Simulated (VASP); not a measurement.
# CBr₂ClF: training a force field on the fly

CBr₂ClF, molecule in box, 5 atoms in the cell. PBE, machine-learned force field trained on the fly; PAW potentials F, C, Cl, Br (PBE set).

## Input

INCAR.step1:
```
SYSTEM = CBr2ClF
PREC = Normal
ENCUT = 400
EDIFF = 1E-5
LREAL = .FALSE.
ALGO = Fast
NELMIN = 4
NELM = 100
ISYM = 0
ISMEAR = 0
SIGMA = 0.05
LWAVE = .FALSE.
LCHARG = .FALSE.
IBRION = 0
ISIF = 2
TEBEG = 300
POTIM = 0.7
RANDOM_SEED = 634239 0 0
MDALGO = 1
ANDERSEN_PROB = 0.1
NSW = 160
ML_LMLFF = .TRUE.
ML_MODE = train
ML_CTIFOR = 1E-6
ML_WTSIF = 1E-10
ML_NMDINT = 1
ML_ICRITERIA = 0
```

INCAR.step2:
```
SYSTEM = CBr2ClF
PREC = Normal
ENCUT = 400
EDIFF = 1E-5
LREAL = .FALSE.
ALGO = Fast
NELMIN = 4
NELM = 100
ISYM = 0
ISMEAR = 0
SIGMA = 0.05
LWAVE = .FALSE.
LCHARG = .FALSE.
IBRION = 0
ISIF = 2
TEBEG = 180
POTIM = 0.7
RANDOM_SEED = 149648 0 0
MDALGO = 3
LANGEVIN_GAMMA = 10 10 10 10
NSW = 2500
TEEND = 375
ML_LMLFF = .TRUE.
ML_MODE = train
ML_CTIFOR = 0.02
ML_WTSIF = 1E-10
ML_NMDINT = 2
```

INCAR.step3:
```
SYSTEM = CBr2ClF
PREC = Normal
ENCUT = 400
EDIFF = 1E-5
LREAL = .FALSE.
ALGO = Fast
NELMIN = 4
NELM = 100
ISYM = 0
ISMEAR = 0
SIGMA = 0.05
LWAVE = .FALSE.
LCHARG = .FALSE.
ML_LMLFF = .TRUE.
ML_MODE = refit
ML_WTSIF = 1E-10
```

INCAR.step4:
```
SYSTEM = CBr2ClF
PREC = Normal
ENCUT = 400
ISYM = 0
ISMEAR = 0
SIGMA = 0.05
LWAVE = .FALSE.
LCHARG = .FALSE.
ML_LMLFF = .TRUE.
ML_MODE = run
NWRITE = 2
IBRION = -1
NSW = 0
```

INCAR.step5:
```
SYSTEM = CBr2ClF
PREC = Normal
ENCUT = 400
EDIFF = 1E-5
LREAL = .FALSE.
ALGO = Fast
NELMIN = 4
NELM = 100
ISYM = 0
ISMEAR = 0
SIGMA = 0.05
LWAVE = .FALSE.
LCHARG = .FALSE.
```

INCAR.step6:
```
SYSTEM = CBr2ClF
PREC = Normal
ENCUT = 400
ISYM = 0
ISMEAR = 0
SIGMA = 0.05
LWAVE = .FALSE.
LCHARG = .FALSE.
ML_LMLFF = .TRUE.
ML_MODE = run
NWRITE = 0
IBRION = 2
NSW = 300
EDIFFG = -2E-4
ISIF = 2
```

INCAR.step9, as INCAR.step6 but for:
```
- IBRION = 2
- NSW = 300
- EDIFFG = -2E-4
- ISIF = 2
+ IBRION = 5
+ NFREE = 2
+ POTIM = 0.01
+ NSW = 1
```

KPOINTS:
```
k-points
0
Gamma
  1 1 1
```

POSCAR.step1:
```
CBr2ClF
1.0
    8.5000000000      0.0000000000      0.0000000000
    0.0000000000      9.0000000000      0.0000000000
    0.0000000000      0.0000000000      9.0000000000
F C Cl Br
1 1 1 2
Direct
    0.6272235300      0.3704611100      0.5315055500
    0.4925529300      0.4416944400      0.5065166600
    0.3727764700      0.4256277700      0.6641722200
    0.3917764700      0.3517500000      0.3358277800
    0.5403764600      0.6482500000      0.4667833300
```

Commands (each step's output is kept before the next begins):
```
cat potpaw_PBE.64/F/POTCAR potpaw_PBE.64/C/POTCAR potpaw_PBE.64/Cl/POTCAR potpaw_PBE.64/Br/POTCAR > POTCAR
cp INCAR.step1 INCAR
cp POSCAR.step1 POSCAR
mpirun -np 4 vasp_gam > vasp.out
cp ML_ABN ../ML_AB
cp CONTCAR POSCAR
cp ../ML_AB ML_AB
cp INCAR.step2 INCAR
mpirun -np 4 vasp_gam > vasp.out
cp ML_ABN ../ML_AB
cp CONTCAR POSCAR
cp ../ML_AB ML_AB
cp INCAR.step3 INCAR
mpirun -np 4 vasp_gam > vasp.out
cp ML_FFN ../ML_FF
cp ../ML_FF ML_FF
rm ML_AB
cp INCAR.step4 INCAR
mpirun -np 4 vasp_gam > vasp.out
cp INCAR.step5 INCAR
mpirun -np 4 vasp_gam > vasp.out
cp INCAR.step6 INCAR
mpirun -np 4 vasp_gam > vasp.out
cp CONTCAR ../POSCAR.min
cp CONTCAR POSCAR
cp INCAR.step5 INCAR
mpirun -np 4 vasp_gam > vasp.out
cp INCAR.step4 INCAR
mpirun -np 4 vasp_gam > vasp.out
cp INCAR.step9 INCAR
mpirun -np 4 vasp_gam > vasp.out
# HESSEMAT: energy, positions and Cartesian Hessian from this step
cp HESSEMAT ../HESSEMAT
```

## Result

- Force error of the fit (eV/Å): 0.003
- Energy error of the fit (eV/atom): 0.0000
- DFT steps: 170

The training runs are MD at 180 to 375 K, 1.9 ps in all.

Between the last frame of the training run and the structure relaxed on the force field, the force field gives 0.109 eV and DFT 0.120 eV.

ML_LOGFILE.step1:
```
# STATUS This line describes the overall status of each step.
# STATUS
# STATUS nstep ..... MD time step or input structure counter
# STATUS state ..... One-word description of step action
# STATUS             - "accurate"  (1) : Errors are low, force field is used
# STATUS             - "threshold" (2) : Errors exceeded threshold, structure is sampled from ab initio
# STATUS             - "learning"  (3) : Stored configurations are used for training force field
# STATUS             - "critical"  (4) : Errors are high, ab initio sampling and learning is enforced
# STATUS             - "predict"   (5) : Force field is used in prediction mode only, no error checking
# STATUS             - "predfast"  (6) : Prediction mode only, no error checking, no error estimates
# STATUS             - "interval"  (7) : Errors exceeded threshold, but too close to last sampling (ML_NMDINT)
# STATUS is ........ Integer representation of above one-word description (integer in parenthesis)
# STATUS doabin .... Perform ab initio calculation (T/F)
# STATUS iff ....... Force field available (T/F, False after startup hints to possible convergence problems)
[... 34 lines left out ...]
BEEF                  157   2.25141434E-06   2.45195297E-03   1.18181493E-03   1.00000000E-06   6.73048947E-02   4.07251634E-02
BEEF                  158   2.29492111E-06   2.46923384E-03   1.19052227E-03   1.00000000E-06   6.75594255E-02   4.03246074E-02
BEEF                  159   2.39686933E-06   2.52623294E-03   1.22192830E-03   1.00000000E-06   6.62310238E-02   4.01682238E-02
BEEF                  160   2.45721029E-06   2.51722414E-03   1.23887596E-03   1.00000000E-06   6.62787124E-02   3.97409291E-02
ERR                   157   6.04472103E-05   6.74589784E-03   2.60234944E+00
ERR                   158   5.94826148E-05   6.67304752E-03   2.56020239E+00
ERR                   159   6.09239021E-05   6.77902977E-03   2.59466575E+00
ERR                   160   5.98776660E-05   6.69958451E-03   2.53714109E+00
```

ML_LOGFILE.step2:
```
# STATUS This line describes the overall status of each step.
# STATUS
# STATUS nstep ..... MD time step or input structure counter
# STATUS state ..... One-word description of step action
# STATUS             - "accurate"  (1) : Errors are low, force field is used
# STATUS             - "threshold" (2) : Errors exceeded threshold, structure is sampled from ab initio
# STATUS             - "learning"  (3) : Stored configurations are used for training force field
# STATUS             - "critical"  (4) : Errors are high, ab initio sampling and learning is enforced
# STATUS             - "predict"   (5) : Force field is used in prediction mode only, no error checking
# STATUS             - "predfast"  (6) : Prediction mode only, no error checking, no error estimates
# STATUS             - "interval"  (7) : Errors exceeded threshold, but too close to last sampling (ML_NMDINT)
# STATUS is ........ Integer representation of above one-word description (integer in parenthesis)
# STATUS doabin .... Perform ab initio calculation (T/F)
# STATUS iff ....... Force field available (T/F, False after startup hints to possible convergence problems)
[... 32 lines left out ...]
SPRSC                2050       170       170 F         28        28 C         37        35 Cl        26        26 Br        59        53
BEEF                 2497   4.99079901E-05   7.84880614E-03   4.00554454E-03   2.00000000E-02   7.26923899E-02   4.52736777E-02
BEEF                 2498   5.04175082E-05   7.97454531E-03   4.05209400E-03   2.00000000E-02   7.28598956E-02   4.53746547E-02
BEEF                 2499   5.10038518E-05   8.13231476E-03   4.12399133E-03   2.00000000E-02   7.29993026E-02   4.55354753E-02
BEEF                 2500   5.16671489E-05   8.31175813E-03   4.21606777E-03   2.00000000E-02   7.31440203E-02   4.57534603E-02
ERR                     0   5.98086809E-05   6.69330020E-03   2.54140551E+00
ERR                  1978   6.54049531E-05   6.07144172E-03   2.74165901E+00
ERR                  2050   9.00350006E-05   6.87748138E-03   2.58573746E+00
```

ML_LOGFILE.step3:
```
# STATUS This line describes the overall status of each step.
# STATUS
# STATUS nstep ..... MD time step or input structure counter
# STATUS state ..... One-word description of step action
# STATUS             - "accurate"  (1) : Errors are low, force field is used
# STATUS             - "threshold" (2) : Errors exceeded threshold, structure is sampled from ab initio
# STATUS             - "learning"  (3) : Stored configurations are used for training force field
# STATUS             - "critical"  (4) : Errors are high, ab initio sampling and learning is enforced
# STATUS             - "predict"   (5) : Force field is used in prediction mode only, no error checking
# STATUS             - "predfast"  (6) : Prediction mode only, no error checking, no error estimates
# STATUS             - "interval"  (7) : Errors exceeded threshold, but too close to last sampling (ML_NMDINT)
# STATUS is ........ Integer representation of above one-word description (integer in parenthesis)
# STATUS doabin .... Perform ab initio calculation (T/F)
# STATUS iff ....... Force field available (T/F, False after startup hints to possible convergence problems)
[... 20 lines left out ...]
# BEEF bee_ave_stress ... Bayesian error estimate of stresses (average) (kB)
# BEEF              nstep       bee_energy    bee_max_force    bee_ave_force        threshold   bee_max_stress   bee_ave_stress
# BEEF                  2                3                4                5                6                7                8
# SPRSC This line shows the results of sparsification regarding the number
# SPRSC of reference structures and local reference configurations.
# SPRSC
STATUS                  0  learning  3      T      F         0         0
STATUS                  1  accurate  1      F      T         1         1
SPRSC                   0       170       170 F         28        28 C         35        35 Cl        26        26 Br        53        53
ERR                     0   3.17784056E-05   3.44480529E-03   2.37759451E+00
```

VASP 6.6.1 took 175 s on 4 cores (Intel Xeon 6975P-C (Granite Rapids)), a shared host.
